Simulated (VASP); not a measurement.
These are LDA (Ceperley-Alder, Perdew-Zunger), VASP's LDA PAW potentials (set 64) (plane waves; VASP 6.6.1) values and carry that method's errors.

VASP ran on this input.

**INCAR**
```
SYSTEM=La2O3
PREC=Accurate; ENCUT=620; LREAL=.False.
LASPH=.True.
EDIFF=1E-6; NELM=100; ALGO=Normal
LMAXMIX=6
ISMEAR=0; SIGMA=0.05
IBRION=2; NSW=40; ISIF=3
EDIFFG=-0.02; PSTRESS=50
LWAVE=.False.; LCHARG=.False.
```

### POSCAR
```
La2O3
1
    1.9308385119    -3.3443102843    -0.0000000000
    1.9308385119     3.3443102843     0.0000000000
   -0.0000000000     0.0000000000     5.7817220599
La O
2 3
Direct
  0.3333330000   0.6666670000   0.2402028115
  0.6666670000   0.3333330000   0.7597971885
  0.0000000000   0.0000000000   0.0000000000
  0.3333330000   0.6666670000   0.6493430223
  0.6666670000   0.3333330000   0.3506569777
```

KPOINTS:
```
Regular mesh
0
gamma
7 7 4
```

POTCAR, in this order: La O (LDA.64 set). Program: vasp_std.

### Question
What does the run give for the energy per atom (σ→0)?

### Answer

```yaml
energy per atom (σ→0): -884.9 kJ/mol of atoms
```

File OSZICAR:
```
...
DAV:   9    -0.458572864755E+02    0.17234E-01   -0.79104E-02  2376   0.236E+00    0.371E-01
DAV:  10    -0.458577435325E+02   -0.45706E-03   -0.26276E-02  2264   0.120E+00    0.174E-01
DAV:  11    -0.458578908862E+02   -0.14735E-03   -0.65964E-03  2568   0.667E-01    0.109E-01
DAV:  12    -0.458578304975E+02    0.60389E-04   -0.17229E-03  2296   0.277E-01    0.378E-02
DAV:  13    -0.458578332565E+02   -0.27590E-05   -0.58196E-04  2408   0.177E-01    0.256E-02
DAV:  14    -0.458578227877E+02    0.10469E-04   -0.88976E-05  2392   0.954E-02    0.578E-03
DAV:  15    -0.458578230818E+02   -0.29413E-06   -0.54734E-06  1840   0.206E-02
   1 F= -.43527591E+02 E0= -.43527591E+02  d E =-.435276E+02
```

The compound is La2O3 in the a-type structure. It was relaxed first under an external pressure of 5 GPa. With PSTRESS set, F and E0 in the last line of OSZICAR are enthalpies that include the PV term; the energy per atom in the answer leaves it out.
